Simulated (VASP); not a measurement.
A convergence study with VASP on SrSe (rock salt): a few settings are varied, all else stays as given below, so the limit is that of these other settings.

```yaml
crystal:
  lattice:
    - [0.00000, 3.12000, 3.12000]
    - [3.12000, 0.00000, 3.12000]
    - [3.12000, 3.12000, 0.00000]
  atoms:
    - { symbol: Sr, position: [0.00000, 0.00000, 0.00000] }
    - { symbol: Se, position: [0.50000, 0.50000, 0.50000] }
```

Method: PBE GGA, VASP's PBE PAW potentials (set 64) (plane waves; VASP). The last row used: 550 eV cut-off, 14×14×14 Γ-centred mesh, second-order Methfessel-Paxton smearing of 0.40 eV, potentials Sr_sv Se.

```csv
setting,E (eV/atom),pressure (GPa),irreducible k-points
"ISMEAR = -1, SIGMA = 0.01, 4×4×4 mesh",-4.6274,1.40,8
"ISMEAR = -1, SIGMA = 0.2, 4×4×4 mesh",-4.6270,1.39,8
"ISMEAR = 0, SIGMA = 0.01, 4×4×4 mesh",-4.6274,1.40,8
"ISMEAR = 0, SIGMA = 0.2, 4×4×4 mesh",-4.6274,1.40,8
"ISMEAR = 1, SIGMA = 0.01, 4×4×4 mesh",-4.6274,1.40,8
"ISMEAR = 1, SIGMA = 0.2, 4×4×4 mesh",-4.6272,1.40,8
"ISMEAR = 2, SIGMA = 0.01, 4×4×4 mesh",-4.6274,1.40,8
"ISMEAR = 2, SIGMA = 0.2, 4×4×4 mesh",-4.6272,1.40,8
"ISMEAR = -1, SIGMA = 0.05, 8×8×8 mesh",-4.6326,1.32,29
"ISMEAR = -1, SIGMA = 0.2, 8×8×8 mesh",-4.6324,1.32,29
"ISMEAR = 0, SIGMA = 0.05, 8×8×8 mesh",-4.6326,1.32,29
"ISMEAR = 0, SIGMA = 0.2, 8×8×8 mesh",-4.6326,1.32,29
"ISMEAR = 1, SIGMA = 0.05, 8×8×8 mesh",-4.6326,1.32,29
"ISMEAR = 1, SIGMA = 0.2, 8×8×8 mesh",-4.6326,1.32,29
"ISMEAR = 2, SIGMA = 0.05, 8×8×8 mesh",-4.6326,1.32,29
"ISMEAR = 2, SIGMA = 0.2, 8×8×8 mesh",-4.6326,1.32,29
"ISMEAR = -1, SIGMA = 0.05, 14×14×14 mesh",-4.6326,1.32,104
"ISMEAR = -1, SIGMA = 0.4, 14×14×14 mesh",-4.6208,1.32,104
"ISMEAR = 0, SIGMA = 0.05, 14×14×14 mesh",-4.6326,1.32,104
"ISMEAR = 0, SIGMA = 0.4, 14×14×14 mesh",-4.6326,1.32,104
"ISMEAR = 1, SIGMA = 0.05, 14×14×14 mesh",-4.6326,1.32,104
"ISMEAR = 1, SIGMA = 0.4, 14×14×14 mesh",___,___,104
"ISMEAR = 2, SIGMA = 0.05, 14×14×14 mesh",-4.6326,1.32,104
"ISMEAR = 2, SIGMA = 0.4, 14×14×14 mesh",___,1.32,104
```

**Question.** Complete the blanks.

**Answer.** 
- ISMEAR = 2, SIGMA = 0.4, 14×14×14 mesh, E (eV/atom): -4.6325
- ISMEAR = 1, SIGMA = 0.4, 14×14×14 mesh, E (eV/atom): -4.6336
- ISMEAR = 1, SIGMA = 0.4, 14×14×14 mesh, pressure (GPa): 1.27

Left out are rungs that failed or repeat a setting and relaxations that didn't move; long series are thinned to 24 rows.

The compound is SrSe in the rock salt structure. The cell was not relaxed at this level.
